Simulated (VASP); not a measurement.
VASP ran on this input.

File POSCAR:
```
MnSb
1.0
  2.0442307754  -3.5407116453   0.0000000000
  2.0442307754   3.5407116453   0.0000000000
  0.0000000000   0.0000000000   5.6039584709
Mn Sb
2 2
direct
  0.0000000000   0.0000000000   0.5000000000
  0.0000000000   0.0000000000   0.0000000000
  0.3333330000   0.6666670000   0.2500000000
  0.6666670000   0.3333330000   0.7500000000
```

### INCAR
```
# general
SYSTEM  = MnSb
PREC    = Accurate
ENCUT   = 520
LREAL   = .FALSE.   # projection in real space or not
LASPH   = .TRUE.   # aspherical one-centre terms

# electronic loop
EDIFF   = 1E-7
NELM    = 100   # most electronic steps
ALGO    = Normal   # blocked Davidson
LMAXMIX = 4   # l cut-off of mixed one-centre charges

# smearing
ISMEAR  = 1   # Methfessel-Paxton
SIGMA   = 0.1   # width (eV)

# functional
GGA     = PE   # PBE

# spin
ISPIN   = 2
MAGMOM  = 2*3.2 2*-0.1

# ions
IBRION  = 2   # conjugate gradients
NSW     = 30   # most ionic steps
ISIF    = 4   # ions and shape, fixed volume
EDIFFG  = -0.01

# output
LWAVE   = .FALSE.
LCHARG  = .FALSE.
LORBIT  = 10
```

File KPOINTS:
```
Automatic mesh
0
Gamma
9 9 6
0 0 0
```

POTCAR, in this order: Mn_pv Sb (PBE.64 set). Program: vasp_std.

### Question
Translate this PBE calculation to Quantum ESPRESSO's pw.x.

### Answer
One equivalent input (not run):
```
&CONTROL
  calculation = 'vc-relax'
  pseudo_dir = './pseudo'
  outdir = './out'
  tprnfor = .true.
  tstress = .true.
  nstep = 30
  forc_conv_thr = 0.00039
/
&SYSTEM
  ibrav = 0
  nat = 4
  ntyp = 2
  ecutwfc = 96
  occupations = 'smearing'
  smearing = 'methfessel-paxton'
  degauss = 0.00735
  input_dft = 'pbe'
  nspin = 2
  starting_magnetization(1) = 0.32
  starting_magnetization(2) = -0.01
/
&ELECTRONS
  conv_thr = 7.3e-09
  electron_maxstep = 100
/
&IONS
/
&CELL
  cell_dofree = 'shape'
/
ATOMIC_SPECIES
  Mn 54.938 Mn.upf
  Sb 121.760 Sb.upf
CELL_PARAMETERS angstrom
     2.0442308   -3.5407116    0.0000000
     2.0442308    3.5407116    0.0000000
     0.0000000    0.0000000    5.6039585
ATOMIC_POSITIONS crystal
  Mn   0.0000000  0.0000000  0.5000000
  Mn   0.0000000  0.0000000  0.0000000
  Sb   0.3333330  0.6666670  0.2500000
  Sb   0.6666670  0.3333330  0.7500000
K_POINTS automatic
  9 9 6 0 0 0
```
The two are equivalent in intent, not identical: the potentials are each code's own (VASP's PAW set, PseudoDojo norm-conserving files in pw.x), so ENCUT and ecutwfc are chosen apart and not converted; conv_thr bounds pw.x's estimated SCF error, while EDIFF bounds the energy change between steps; starting_magnetization is a fraction of the valence charge and MAGMOM a moment in μB, so they match only roughly; forc_conv_thr acts on force components and is met together with etot_conv_thr.

The compound is MnSb in the NiAs type structure. This run relaxes it. Symmetry was kept, so distortions that lower it aren't found.
